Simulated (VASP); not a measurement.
A convergence study with VASP on BAs (zinc blende): one setting is varied, all else stays as given below, so the limit is that of these other settings.

```
CELL_PARAMETERS angstrom
      0.00000     2.39000     2.39000
      2.39000     0.00000     2.39000
      2.39000     2.39000     0.00000
ATOMIC_POSITIONS crystal
  B  0.00000 0.00000 0.00000
  As 0.25000 0.25000 0.25000
```

These are LDA (Ceperley-Alder, Perdew-Zunger), VASP's LDA PAW potentials (set 64) (plane waves; VASP) values and carry that method's errors. The tightest run used: 700 eV cut-off, 19×19×19 Γ-centred mesh, tetrahedra with Blöchl corrections, potentials B As.

Gaps are read on the run's mesh, which can miss a band edge, so they jump with the mesh and a denser one need not come closer to the true gap.

```json
[
 {"setting": "3×3×3 mesh", "E (eV/atom)": "-6.1401", "pressure (GPa)": "-1.11", "gap on the mesh (eV)": "1.165", "irreducible k-points": "4"},
 {"setting": "4×4×4 mesh", "E (eV/atom)": "-6.3710", "pressure (GPa)": "-2.78", "gap on the mesh (eV)": "1.315", "irreducible k-points": "8"},
 {"setting": "5×5×5 mesh", "E (eV/atom)": "-6.4326", "pressure (GPa)": "-3.19", "gap on the mesh (eV)": "1.115", "irreducible k-points": "10"}
]
```

Q: These are the cheaper rows. Estimate the energy and pressure at 19×19×19 mesh, and how far the last row shown lies from them.

A: 
```tsv
quantity	tightest run	last row shown is off by
E (eV/atom)	-6.4609	0.0283
pressure (GPa)	-3.33	0.14
```

The compound is BAs in the zinc blende structure. The cell was not relaxed at this level.
